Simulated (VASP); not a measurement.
Calculation: AM05 GGA, VASP's PBE PAW potentials (set 64) (plane waves; VASP).

A VASP calculation is set up with these files.

### INCAR
```
ALGO = Normal
EDIFF = 1E-7
ENCUT = 520
GGA = AM
ICHARG = 11
ISMEAR = 0
LASPH = .True.
LCHARG = .False.
LMAXMIX = 6
LORBIT = 11
LREAL = .False.
LWAVE = .False.
NELM = 100
PREC = Accurate
SIGMA = 0.05
SYSTEM = EuO
```

File POSCAR:
```
EuO
1
    0.0000000000     2.4533726530     2.4533726530
    2.4533726530     0.0000000000     2.4533726530
    2.4533726530     2.4533726530     0.0000000000
Eu O
1 1
Direct
  0.0000000000   0.0000000000   0.0000000000
  0.5000000000   0.5000000000   0.5000000000
```

**KPOINTS**
```
k-points along high-symmetry lines
15
Line-mode
Reciprocal
  0.000000   0.000000   0.000000 ! GAMMA
  0.500000   0.000000   0.500000 ! X

  0.500000   0.000000   0.500000 ! X
  0.625000   0.250000   0.625000 ! U

  0.375000   0.375000   0.750000 ! K
  0.000000   0.000000   0.000000 ! GAMMA

  0.000000   0.000000   0.000000 ! GAMMA
  0.500000   0.500000   0.500000 ! L

  0.500000   0.500000   0.500000 ! L
  0.500000   0.250000   0.750000 ! W

  0.500000   0.250000   0.750000 ! W
  0.500000   0.000000   0.500000 ! X
```

POTCAR, in this order: Eu_2 O (PBE.64 set). Program: vasp_std. Read from the step before: CHGCAR.

Output

OSZICAR:
```
       N       E                     dE             d eps       ncg     rms          rms(c)
DAV:   1     0.840090667360E+02    0.84009E+02   -0.62868E+03  2044   0.123E+03
DAV:   2    -0.342535273668E+01   -0.87434E+02   -0.83178E+02  2753   0.321E+02
DAV:   3    -0.115598282737E+02   -0.81345E+01   -0.70838E+01  3229   0.883E+01
DAV:   4    -0.117243774553E+02   -0.16455E+00   -0.16402E+00  3154   0.103E+01
DAV:   5    -0.117256079507E+02   -0.12305E-02   -0.12285E-02  2849   0.724E-01
DAV:   6    -0.117256330308E+02   -0.25080E-04   -0.25076E-04  2874   0.844E-02
DAV:   7    -0.117256332810E+02   -0.25020E-06   -0.25013E-06  3024   0.914E-03
DAV:   8    -0.117256332858E+02   -0.48069E-08   -0.47974E-08  2130   0.971E-04
   1 F= -.11725633E+02 E0= -.11725633E+02  d E =-.173787E-10
```

File OUTCAR:
```
 val. band max:        1.6938265080   @ k =   0.5000   0.0000   0.5000

 cond. band min:       4.2297403351   @ k =   0.5000   0.0000   0.5000



 k-point     1 :       0.0000    0.0000    0.0000
  band No.  band energies     occupation
      1     -13.6812      2.00000
      2     -12.4929      2.00000
      3     -12.4929      2.00000
      4     -12.4929      2.00000
      5       1.5840      2.00000
      6       1.5840      2.00000
      7       1.5840      2.00000
      8       6.3824      0.00000
      9       7.6908      0.00000
     10       7.6908      0.00000
     11       7.6908      0.00000

 k-point     2 :       0.0357    0.0000    0.0357
  band No.  band energies     occupation
      1     -13.7724      2.00000
      2     -12.5011      2.00000
      3     -12.5011      2.00000
      4     -12.3980      2.00000
      5       1.4635      2.00000
      6       1.5764      2.00000
      7       1.5764      2.00000
      8       6.4793      0.00000
      9       7.6086      0.00000
     10       7.7629      0.00000
     11       7.7629      0.00000

 k-point     3 :       0.0714    0.0000    0.0714
  band No.  band energies     occupation
      1     -13.9802      2.00000
      2     -12.5253      2.00000
      3     -12.5253      2.00000
      4     -12.1834      2.00000
      5       1.1536      2.00000
      6       1.5562      2.00000
      7       1.5562      2.00000
      8       6.7273      0.00000
      9       7.3815      0.00000
     10       7.9750      0.00000
     11       7.9750      0.00000

 k-point     4 :       0.1071    0.0000    0.1071
  band No.  band energies     occupation
      1     -14.2172      2.00000
      2     -12.5640      2.00000
      3     -12.5640      2.00000
      4     -11.9467      2.00000
      5       0.7622      2.00000
      6       1.5298      2.00000
      7       1.5299      2.00000
      8       7.0493      0.00000
      9       7.0544      0.00000
     10       8.3155      0.00000
...
```

The 4f electrons are frozen in the core of the lanthanide potential, so 4f levels, which can set the real gap, and their magnetism are missing. The density is held fixed in this step, so its total energy and stress have no physical meaning.

The compound is EuO in the rock salt structure. It was relaxed first, which changed the volume by -13 %.
